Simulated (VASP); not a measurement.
Calculation: PBE GGA, VASP's PBE PAW potentials (set 64) (plane waves; VASP).

Gaps are without spin-orbit coupling.

Task: Order these relaxed crystals by band gap, smallest first: CaSe, Fm-3m (225); WS2, P6_3/mmc (194); SiO2, P3_221 (154); NaI, Fm-3m (225).

Result: WS2, P6_3/mmc (194) (1.50 eV), CaSe, Fm-3m (225) (2.08 eV), NaI, Fm-3m (225) (3.59 eV), SiO2, P3_221 (154) (5.69 eV)
